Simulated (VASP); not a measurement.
# LuZn3 (Pm-3m) in VASP: a series of runs

Runs on LuZn3. Level: PBEsol. Tasks: single point.

All numbers are computed with VASP 6.6.1; they aren't measurements. Logs are shortened: lines on timing, memory, paths and dates and some standing lists are left out, and cuts for length are marked.

### 1 The cell of the first run

The structure is cubic, space group Pm-3m (No. 221). The conventional cell has a = 4.055 Å, b = 4.055 Å, c = 4.055 Å, α = 90.00°, β = 90.00°, γ = 90.00°. Within 3.8 Å of Lu (site symmetry m-3m) lie 12 Zn at 2.87 Å. Within 3.8 Å of Zn (site symmetry 4/mmm) lie 4 Lu at 2.87 Å and 8 Zn at 2.87 Å.

### 2 Single point, PBEsol (16.67 Å³/atom)

INCAR

```
ALGO     = Normal         # electronic algorithm
EDIFF    = 1E-6           # SCF threshold, eV
ENCUT    = 520            # plane-wave cutoff, eV
GGA      = PS             # functional
ISIF     = 2              # what is computed and relaxed
ISMEAR   = 0              # smearing method
LASPH    = T              # aspherical terms in the spheres
LCHARG   = F              # write CHGCAR
LREAL    = F              # projectors in reciprocal space
LWAVE    = F              # write WAVECAR
NBANDS   = 38             # bands
NELM     = 60             # most SCF steps
PREC     = Accurate       # precision mode
SIGMA    = 0.05           # smearing width, eV
```

KPOINTS

```
k-points
0
Gamma
  8 8 8
```

POSCAR

```
LuZn3
1.0
    4.0549208395      0.0000000000      0.0000000000
    0.0000000000      4.0549208395      0.0000000000
    0.0000000000      0.0000000000      4.0549208395
Lu Zn
1 3
Direct
    0.0000000000      0.0000000000      0.0000000000
    0.0000000000      0.5000000000      0.5000000000
    0.5000000000      0.5000000000      0.0000000000
    0.5000000000      0.0000000000      0.5000000000
```

Potentials or basis: VASP PAW PBE potentials, release 64 (Lu, Zn).

Started as:

```
$ cat potpaw_PBE.64/Lu/POTCAR potpaw_PBE.64/Zn/POTCAR > POTCAR
$ mpirun -np 1 vasp_std > vasp.out
```

OUTCAR:

```text
EDIFF = 1E-6
   ENCUT = 520
   GGA = PS
   ISIF = 2
   ISMEAR = 0
   LASPH = T
   LREAL = F
   NELM = 60
   PREC = Accurate

 ion  position               nearest neighbor table
   1  0.000  0.000  0.000-   2 2.87   3 2.87   4 2.87   2 2.87   4 2.87   2 2.87   3 2.87   2 2.87
                             3 2.87   4 2.87   4 2.87   3 2.87
   2  0.000  0.500  0.500-   1 2.87   3 2.87   4 2.87   1 2.87   3 2.87   1 2.87   4 2.87   1 2.87
                             3 2.87   4 2.87   3 2.87   4 2.87
   3  0.500  0.500  0.000-   1 2.87   2 2.87   4 2.87   2 2.87   4 2.87   1 2.87   4 2.87   4 2.87
                             1 2.87   2 2.87   2 2.87   1 2.87
   4  0.500  0.000  0.500-   1 2.87   2 2.87   3 2.87   1 2.87   3 2.87   2 2.87   3 2.87   3 2.87
                             1 2.87   2 2.87   1 2.87   2 2.87

  LATTYP: Found a simple cubic cell.
 ALAT       =     4.0549208395

  Lattice vectors:

 A1 = (   4.0549208395,   0.0000000000,   0.0000000000)
 A2 = (   0.0000000000,   4.0549208395,   0.0000000000)
 A3 = (   0.0000000000,   0.0000000000,   4.0549208395)

Analysis of symmetry for initial positions (statically):
=====================================================================
 Subroutine PRICEL returns:
 Original cell was already a primitive cell.

 Routine SETGRP: Setting up the symmetry group for a
 simple cubic supercell.

 Subroutine GETGRP returns: Found 48 space group operations
 (whereof 48 operations were pure point group operations)
 out of a pool of 48 trial point group operations.

The static configuration has the point symmetry O_h .

Analysis of symmetry for dynamics (positions and initial velocities):
=====================================================================
 Subroutine PRICEL returns:
 Original cell was already a primitive cell.

 Routine SETGRP: Setting up the symmetry group for a
 simple cubic supercell.

 Subroutine GETGRP returns: Found 48 space group operations
 (whereof 48 operations were pure point group operations)
 out of a pool of 48 trial point group operations.

The dynamic configuration has the point symmetry O_h .

 Subroutine INISYM returns: Found 48 space group operations
 (whereof 48 operations are pure point group operations),
 and found     1 'primitive' translations

----------------------------------------------------------------------------------------

                                     Primitive cell

  volume of cell :      66.6726

  direct lattice vectors                    reciprocal lattice vectors
     4.054920840  0.000000000  0.000000000     0.246613939  0.000000000  0.000000000
     0.000000000  4.054920840  0.000000000     0.000000000  0.246613939  0.000000000
     0.000000000  0.000000000  4.054920840     0.000000000  0.000000000  0.246613939

  length of vectors
     4.054920840  4.054920840  4.054920840     0.246613939  0.246613939  0.246613939

  position of ions in fractional coordinates (direct lattice)
     0.000000000  0.000000000  0.000000000
     0.000000000  0.500000000  0.500000000
     0.500000000  0.500000000  0.000000000
     0.500000000  0.000000000  0.500000000

  ion indices of the primitive-cell ions
   primitive index   ion index
                 1           1
                 2           2
                 3           3
                 4           4

----------------------------------------------------------------------------------------

 KPOINTS: k-points

Automatic generation of k-mesh.
 Grid dimensions read from file:
 generate k-points for:    8    8    8

 Generating k-lattice:

  Cartesian coordinates                     Fractional coordinates (reciprocal lattice)
     0.030826742  0.000000000  0.000000000     0.125000000  0.000000000  0.000000000
     0.000000000  0.030826742  0.000000000     0.000000000  0.125000000  0.000000000
     0.000000000  0.000000000  0.030826742     0.000000000  0.000000000  0.125000000

  Length of vectors
     0.030826742  0.030826742  0.030826742

  Shift w.r.t. Gamma in fractional coordinates (k-lattice)
     0.000000000  0.000000000  0.000000000

 Subroutine IBZKPT returns following result:
 ===========================================

 Found     35 irreducible k-points:

 Following reciprocal coordinates:
            Coordinates               Weight
  0.000000  0.000000  0.000000      1.000000
  0.125000  0.000000  0.000000      6.000000
  0.250000  0.000000  0.000000      6.000000
  0.375000  0.000000  0.000000      6.000000
  0.500000  0.000000  0.000000      3.000000
  0.125000  0.125000  0.000000     12.000000
[... 16 lines left out ...]
  0.375000  0.375000  0.125000     24.000000
  0.500000  0.375000  0.125000     24.000000
 [... further k-points ...]
   k-points           NKPTS =     35   k-points in BZ     NKDIM =     35   number of bands    NBANDS=     38
   number of dos      NEDOS =    301   number of ions     NIONS =      4
   total plane-waves  NPLWV =  27000
   dimension x,y,z NGX =    30 NGY =   30 NGZ =   30
   dimension x,y,z NGXF=    60 NGYF=   60 NGZF=   60
   ions per type =               1   3
   NGX,Y,Z   is equivalent  to a cutoff of  12.30, 12.30, 12.30 a.u.
   NGXF,Y,Z  is equivalent  to a cutoff of  24.60, 24.60, 24.60 a.u.
 SYSTEM =  unknown system
   PREC   = accura    normal or accurate (medium, high low for compatibility)
   ISTART =      0    job   : 0-new  1-cont  2-samecut
   ICHARG =      2    charge: 1-file 2-atom 10-const
   ISPIN  =      1    spin polarized calculation?
   LNONCOLLINEAR =      F non collinear calculations
   LSORBIT =      F    spin-orbit coupling
   LASPH  =      T    aspherical Exc in radial PAW
   ENCUT  =  520.0 eV  38.22 Ry    6.18 a.u.   7.54  7.54  7.54*2*pi/ulx,y,z
   NELM   =     60;   NELMIN=  2; NELMDL= -5     # of ELM steps
   EDIFF  = 0.1E-05   stopping-criterion for ELM
   LREAL  =      F    real-space projection
[... 7 lines left out ...]
   TEBEG  =    0.0;   TEEND  =   0.0 temperature during run
   PSTRESS=    0.0 pullay stress
   NELECT =      61.0000    total number of electrons
   NUPDOWN=      -1.0000    fix difference up-down
   EMIN   =  10.00;   EMAX   =-10.00  energy-range for DOS
   EFERMI =   0.00;   METHOD = LEGACY
   ISMEAR =     0;   SIGMA  =   0.05  broadening in eV -4-tet -1-fermi 0-gaus
   EFERMI_NEDOS =   21; number of points for ismear=-14 and -15
   IALGO  =     38    algorithm
   IMIX   =      4    mixing-type and parameters
     AMIX     =   0.40;   BMIX     =  1.00
     AMIX_MAG =   1.60;   BMIX_MAG =  1.00
  volume/ion in A,a.u.               =      16.67       112.48
  Fermi-wavevector in a.u.,A,eV,Ry     =   1.589287  3.003317 34.366057  2.525834
  Thomas-Fermi vector in A             =   2.688160
   LORBIT       =      0    0 simple, 1 ext, 2 COOP (PROOUT), +10 PAW based schemes
   GGA     = PS    functional components
   LHFCALC =     F    Hartree Fock is set to
   AEXX    =    0.0000 exact exchange contribution
   IVDW    =     0    specifies the selected vdW correction
   LEPSILON=     F    determine dielectric tensor
   LRPA    =     F    only Hartree local field effects (RPA)
 non-spin polarized calculation
 Gauss-broadening in eV      SIGMA  =   0.05
  energy-cutoff  :      520.00
  volume of cell :       66.67
 maximum number of plane-waves:      1856
   NGX = 15   NGY = 15   NGZ = 15

 number of electron      61.0000075 magnetization

 Free energy of the ion-electron system (eV)
  ---------------------------------------------------
  ext. energy  EPLUGINS =         0.00000000
  ---------------------------------------------------
  free energy    TOTEN  =       -10.45723351 eV

  energy without entropy =      -10.45142932  energy(sigma->0) =      -10.45433142

 E-fermi :   2.7787     XC(G=0): -11.9525

 val. band max:        2.7766793451   @ k =   0.3750   0.3750   0.1250
 cond. band min:       2.8005325394   @ k =   0.3750   0.1250   0.1250
 fundamental gap:      0.0238531943
 Fermi energy:         2.7787424084

 k-point     1 :       0.0000    0.0000    0.0000
  band No.  band energies     occupation
      1     -52.8637      2.00000
      2     -23.5796      2.00000
      3     -23.5796      2.00000
      4     -23.5796      2.00000
      5      -6.3667      2.00000
      6      -4.8764      2.00000
[... 30 lines left out ...]
     37      10.0922      0.00000
     38      10.0922      0.00000

 k-point     2 :       0.1250    0.0000    0.0000
  band No.  band energies     occupation
      1     -52.8635      2.00000
      2     -23.5906      2.00000
      3     -23.5792      2.00000
      4     -23.5792      2.00000
      5      -6.1963      2.00000
      6      -4.8451      2.00000
[... 30 lines left out ...]
     37       8.3752      0.00000
     38      10.5907      0.00000

 k-point     3 :       0.2500    0.0000    0.0000
  band No.  band energies     occupation
      1     -52.8631      2.00000
      2     -23.6168      2.00000
      3     -23.5782      2.00000
      4     -23.5782      2.00000
      5      -5.7061      2.00000
      6      -4.7604      2.00000
[... 30 lines left out ...]
     37       9.1096      0.00000
     38      11.1754      0.00000

 k-point     4 :       0.3750    0.0000    0.0000
  band No.  band energies     occupation
      1     -52.8627      2.00000
      2     -23.6428      2.00000
      3     -23.5772      2.00000
      4     -23.5772      2.00000
      5      -5.0218      2.00000
      6      -4.6867      2.00000
[... 30 lines left out ...]
     37       8.8745      0.00000
     38      10.1912      0.00000
[... 703 lines left out ...]
      4     -23.5842      2.00000
      5      -4.6884      2.00000
      6      -4.5585      2.00000
[... 30 lines left out ...]
     37       9.1355      0.00000
     38       9.6850      0.00000

 k-point    23 :       0.3750    0.3750    0.1250
  band No.  band energies     occupation
      1     -52.8616      2.00000
      2     -23.6338      2.00000
      3     -23.6316      2.00000
      4     -23.5834      2.00000
      5      -4.6943      2.00000
      6      -4.5866      2.00000
[... 30 lines left out ...]
     37       9.5137      0.00000
     38       9.6741      0.00000

 k-point    24 :       0.5000    0.3750    0.1250
  band No.  band energies     occupation
      1     -52.8615      2.00000
      2     -23.6422      2.00000
      3     -23.6312      2.00000
      4     -23.5828      2.00000
      5      -4.6439      2.00000
      6      -4.5873      2.00000
[... 30 lines left out ...]
     37       9.2329      0.00000
     38       9.7916      0.00000

 [... further k-points ...]

------------------------ aborting loop because EDIFF is reached ----------------------------------------

  FORCE on cell =-STRESS in cart. coord.  units (eV):
  Direction    XX          YY          ZZ          XY          YZ          ZX
  --------------------------------------------------------------------------------------
  -------------------------------------------------------------------------------------
  Total        1.6174596      1.6174596      1.6174596      0.0000000      0.0000000      0.0000000
  in kB       38.8684199     38.8684199     38.8684199      0.0000000      0.0000000      0.0000000
  external PRESSURE =      38.8684199 kB  Pullay stress =       0.0000000 kB

 VOLUME and BASIS-vectors are now :
 -----------------------------------------------------------------------------
  energy-cutoff  :      520.00
  volume of cell :       66.67
      direct lattice vectors                 reciprocal lattice vectors
     4.054920840  0.000000000  0.000000000     0.246613939  0.000000000  0.000000000
     0.000000000  4.054920840  0.000000000     0.000000000  0.246613939  0.000000000
     0.000000000  0.000000000  4.054920840     0.000000000  0.000000000  0.246613939

 POSITION                                       TOTAL-FORCE (eV/Angst)
 -----------------------------------------------------------------------------------
      0.00000      0.00000      0.00000         0.000000      0.000000      0.000000
      0.00000      2.02746      2.02746         0.000000      0.000000      0.000000
      2.02746      2.02746      0.00000         0.000000      0.000000      0.000000
      2.02746      0.00000      2.02746         0.000000      0.000000      0.000000
 -----------------------------------------------------------------------------------
    total drift:                                0.000000      0.000000     -0.000000

  FREE ENERGIE OF THE ION-ELECTRON SYSTEM (eV)
  ---------------------------------------------------
  free  energy   TOTEN  =       -10.4572335099 eV

  energy  without entropy=      -10.4514293240  energy(sigma->0) =      -10.45433142
```

It took 33 s on 1 thread of Intel Xeon 6975P-C (Granite Rapids), shared host; peak memory 0.23 GiB.

What came out:

* Free energy: -10.4572 eV
* Pressure: 3.9 GPa
* Band gap on the k mesh: zero (an odd number of electrons rules out a gap without spin polarisation)

Caveat: the cell stands under pressure; the PAW data sets were made with another functional, which shifts forces and pressure a little; spin-orbit coupling is left out, which moves the levels of the heavy elements.

### 3 Single point, PBEsol (17.02 Å³/atom)

This run uses another cell than the first one, of 17.02 Å³/atom.

INCAR

```
ALGO = Normal
EDIFF = 1E-7
ENCUT = 520
GGA = PS
ISIF = 2
ISMEAR = 0
LASPH = T
LCHARG = F
LREAL = F
LWAVE = F
NBANDS = 38
NELM = 80
PREC = Accurate
SIGMA = 0.05
```

KPOINTS is that of step 2.

POSCAR

```
LuZn3
1.0
    4.0828866946      0.0000000000      0.0000000000
    0.0000000000      4.0828866946      0.0000000000
    0.0000000000      0.0000000000      4.0828866946
Lu Zn
1 3
Direct
    0.0000000000      0.0000000000      0.0000000000
    0.0000000000      0.5000000000      0.5000000000
    0.5000000000      0.5000000000      0.0000000000
    0.5000000000      0.0000000000      0.5000000000
```

Potentials or basis: VASP PAW PBE potentials, release 64 (Lu, Zn).

Started as:

```
$ cat potpaw_PBE.64/Lu/POTCAR potpaw_PBE.64/Zn/POTCAR > POTCAR
$ mpirun -np 1 vasp_std > vasp.out
```

OUTCAR:

```text
EDIFF = 1E-7
   ENCUT = 520
   GGA = PS
   ISIF = 2
   ISMEAR = 0
   LASPH = T
   LREAL = F
   NELM = 80
   PREC = Accurate

 ion  position               nearest neighbor table
   1  0.000  0.000  0.000-   2 2.89   3 2.89   4 2.89   2 2.89   4 2.89   2 2.89   3 2.89   2 2.89
                             3 2.89   4 2.89   4 2.89   3 2.89
   2  0.000  0.500  0.500-   1 2.89   3 2.89   4 2.89   1 2.89   3 2.89   1 2.89   4 2.89   1 2.89
[... 1189 lines left out ...]
  Direction    XX          YY          ZZ          XY          YZ          ZX
  --------------------------------------------------------------------------------------
  -------------------------------------------------------------------------------------
  Total        0.8662263      0.8662263      0.8662263     -0.0000000      0.0000000     -0.0000000
  in kB       20.3910669     20.3910669     20.3910669     -0.0000000      0.0000000     -0.0000000
  external PRESSURE =      20.3910669 kB  Pullay stress =       0.0000000 kB

 VOLUME and BASIS-vectors are now :
 -----------------------------------------------------------------------------
  energy-cutoff  :      520.00
  volume of cell :       68.06
      direct lattice vectors                 reciprocal lattice vectors
     4.082886695  0.000000000  0.000000000     0.244924749  0.000000000  0.000000000
     0.000000000  4.082886695  0.000000000     0.000000000  0.244924749  0.000000000
     0.000000000  0.000000000  4.082886695     0.000000000  0.000000000  0.244924749

 POSITION                                       TOTAL-FORCE (eV/Angst)
 -----------------------------------------------------------------------------------
      0.00000      0.00000      0.00000         0.000000      0.000000      0.000000
      0.00000      2.04144      2.04144         0.000000      0.000000      0.000000
      2.04144      2.04144      0.00000         0.000000      0.000000      0.000000
      2.04144      0.00000      2.04144         0.000000      0.000000      0.000000
 -----------------------------------------------------------------------------------
    total drift:                                0.000000      0.000000     -0.000000

  FREE ENERGIE OF THE ION-ELECTRON SYSTEM (eV)
  ---------------------------------------------------
  free  energy   TOTEN  =       -10.4830316503 eV

  energy  without entropy=      -10.4773285822  energy(sigma->0) =      -10.48018012
```

OSZICAR:

```text
N       E                     dE             d eps       ncg     rms          rms(c)
DAV:   1     0.384029343657E+03    0.38403E+03   -0.26422E+04  3460   0.471E+03
DAV:   2     0.324044639432E+02   -0.35162E+03   -0.33971E+03  2692   0.551E+02
DAV:   3    -0.917471239319E+01   -0.41579E+02   -0.40871E+02  2822   0.162E+02
DAV:   4    -0.112838513673E+02   -0.21091E+01   -0.20952E+01  3414   0.351E+01
DAV:   5    -0.113508093559E+02   -0.66958E-01   -0.66902E-01  3420   0.535E+00    0.684E+00
DAV:   6    -0.105497302311E+02    0.80108E+00   -0.40724E+00  3802   0.366E+01    0.446E+00
DAV:   7    -0.105024970268E+02    0.47233E-01   -0.46658E-01  3314   0.923E+00    0.205E+00
DAV:   8    -0.104845346267E+02    0.17962E-01   -0.58688E-02  3322   0.186E+00    0.272E-01
DAV:   9    -0.104830572656E+02    0.14774E-02   -0.77362E-03  3756   0.138E+00    0.999E-02
DAV:  10    -0.104830293978E+02    0.27868E-04   -0.98493E-04  3612   0.418E-01    0.309E-02
DAV:  11    -0.104830324218E+02   -0.30240E-05   -0.98055E-05  3760   0.935E-02    0.167E-02
DAV:  12    -0.104830314887E+02    0.93312E-06   -0.10279E-05  4124   0.514E-02    0.441E-03
DAV:  13    -0.104830315923E+02   -0.10365E-06   -0.31689E-06  3156   0.152E-02    0.140E-03
DAV:  14    -0.104830316503E+02   -0.57988E-07   -0.19542E-07  2548   0.310E-03
   1 F= -.10483032E+02 E0= -.10480180E+02  d E =-.570307E-02
```

stdout:

```text
POSCAR found type information on POSCAR LuZn
 POSCAR found :  2 types and       4 ions
 scaLAPACK will be used
 -----------------------------------------------------------------------------
|                                                                             |
|                                                                             |
|     You enforced a specific xc type in the INCAR file but a different       |
|     I HOPE YOU KNOW WHAT YOU ARE DOING!                                     |
|                                                                             |
 -----------------------------------------------------------------------------

 LDA part: xc-table for (Slater+PW92), standard interpolation
 POSCAR, INCAR and KPOINTS ok, starting setup
 FFT: planning ... GRIDC
 FFT: planning ... GRID_SOFT
 FFT: planning ... GRID
 WAVECAR not read
 entering main loop
```

Run time: 34 s. Hardware: 1 thread of Intel Xeon 6975P-C (Granite Rapids), shared host; peak memory 0.23 GiB.

What came out:

```yaml
Free_energy: -10.4830 eV
Pressure: 2.0 GPa
Band_gap_on_the_k_mesh: zero (an odd number of electrons rules out a gap without spin polarisation)
```

Levels at points of the mesh, in eV from the Fermi level:
| k point | band 28 | band 29 | band 30 | band 31 | band 32 | band 33 |
| --- | --- | --- | --- | --- | --- | --- |
| (0.00, 0.00, 0.00) | -0.94 | -0.94 | 0.30 | 0.30 | 0.30 | 3.76 |
| (0.50, 0.00, 0.00) | -4.51 | -0.15 | -0.15 | -0.09 | 2.23 | 3.64 |
| (0.50, 0.50, 0.00) | -3.52 | -3.52 | -3.31 | 0.94 | 0.94 | 3.80 |
| (0.50, 0.50, 0.50) | -2.89 | -2.89 | -2.30 | -1.01 | -1.01 | -1.01 |

Caveat: the PAW data sets were made with another functional, which shifts forces and pressure a little; spin-orbit coupling is left out, which moves the levels of the heavy elements.

(Continued in part 2 of 2.)

The gap in the log of VASP goes by the Fermi energy; the results here count the filled bands.